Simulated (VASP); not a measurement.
Calculation: RPBE GGA, VASP's PBE PAW potentials (set 64) (plane waves; VASP).

The input files of a VASP run:

### KPOINTS
```
Automatic mesh
0
Gamma
13 13 7
0 0 0
```

### POSCAR
```
Dy
5.6796070
  0.3241256160  -0.5614019971   0.0000000000
  0.3241256160   0.5614019971   0.0000000000
  0.0000000000   0.0000000000   1.0000000129
Dy
2
direct
  0.3333330000   0.6666670000   0.2500000000
  0.6666670000   0.3333330000   0.7500000000
```

### INCAR
```
ALGO = Normal
EDIFF = 1E-7
ENCUT = 520
GGA = RP
ISIF = 2
ISMEAR = -5
LASPH = .TRUE.
LCHARG = .TRUE.
LMAXMIX = 6
LORBIT = 11
LREAL = .FALSE.
LWAVE = .FALSE.
NEDOS = 601
NELM = 100
PREC = Accurate
SYSTEM = Dy
```

POTCAR, in this order: Dy_3 (PBE.64 set). Program: vasp_std.

Output

**OSZICAR**
```
       N       E                     dE             d eps       ncg     rms          rms(c)
DAV:   1     0.509409695260E+02    0.50941E+02   -0.88434E+03  2184   0.124E+03
DAV:   2    -0.485543214846E+01   -0.55796E+02   -0.54891E+02  2199   0.311E+02
DAV:   3    -0.823748255090E+01   -0.33821E+01   -0.31413E+01  3032   0.412E+01
DAV:   4    -0.837608352668E+01   -0.13860E+00   -0.13397E+00  2907   0.884E+00
DAV:   5    -0.838133054595E+01   -0.52470E-02   -0.51888E-02  3173   0.119E+00    0.235E+01
DAV:   6    -0.838472111027E+01   -0.33906E-02   -0.26154E-02  3313   0.154E+00    0.141E+01
DAV:   7    -0.839541202205E+01   -0.10691E-01   -0.49756E-02  3325   0.216E+00    0.248E-01
DAV:   8    -0.839529713265E+01    0.11489E-03   -0.26334E-03  2764   0.434E-01    0.637E-02
DAV:   9    -0.839534677460E+01   -0.49642E-04   -0.23049E-04  3010   0.140E-01    0.348E-02
DAV:  10    -0.839532783377E+01    0.18941E-04   -0.43564E-05  2945   0.518E-02    0.491E-02
DAV:  11    -0.839533422301E+01   -0.63892E-05   -0.66027E-06  2664   0.215E-02    0.184E-03
DAV:  12    -0.839533487484E+01   -0.65183E-06   -0.43671E-07  2817   0.646E-03    0.363E-03
DAV:  13    -0.839533436737E+01    0.50747E-06   -0.48674E-08  1667   0.191E-03    0.258E-04
DAV:  14    -0.839533436617E+01    0.12008E-08   -0.84517E-09  1597   0.106E-03
   1 F= -.83953344E+01 E0= -.83953344E+01  d E =0.000000E+00
```

### OUTCAR
```
------------------------ aborting loop because EDIFF is reached ----------------------------------------
  FORCE on cell =-STRESS in cart. coord.  units (eV):
  Direction    XX          YY          ZZ          XY          YZ          ZX
  --------------------------------------------------------------------------------------
  Total       -0.0544498     -0.0544498      0.1684627      0.0000000     -0.0000000      0.0000000
  in kB       -1.3083827     -1.3083825      4.0480158      0.0000000     -0.0000000      0.0000000
  external PRESSURE =       0.4770835 kB  Pullay stress =       0.0000000 kB
  volume of cell :       66.68
      direct lattice vectors                 reciprocal lattice vectors
     1.840906118 -3.188542713  0.000000000     0.271605377 -0.156811448  0.000000000
     1.840906118  3.188542713  0.000000000     0.271605377  0.156811448  0.000000000
     0.000000000  0.000000000  5.679607073     0.000000000  0.000000000  0.176068518
 POSITION                                       TOTAL-FORCE (eV/Angst)
 -----------------------------------------------------------------------------------
      1.84091      1.06285      1.41990         0.000000     -0.000000      0.000000
      1.84091     -1.06285      4.25971        -0.000000      0.000000      0.000000
 -----------------------------------------------------------------------------------
    total drift:                                0.000000      0.000106     -0.000011
  FREE ENERGIE OF THE ION-ELECTRON SYSTEM (eV)
  ---------------------------------------------------
  free  energy   TOTEN  =        -8.3953343662 eV

  energy  without entropy=       -8.3953343662  energy(sigma->0) =       -8.39533437

 total charge

# of ion       s       p       d       tot
------------------------------------------
    1        0.429   6.369   1.036   7.834
    2        0.429   6.369   1.036   7.834
--------------------------------------------------
tot          0.858  12.737   2.073  15.668
```
(Selected blocks of OUTCAR.)

The 4f electrons are frozen in the core of the lanthanide potential, so the 4f levels and their magnetism are missing. For a metal the tetrahedron method with Blöchl corrections gives inexact stress and forces.

The compound is Dy in the hcp structure. It was relaxed first, which changed the volume by +6 %.
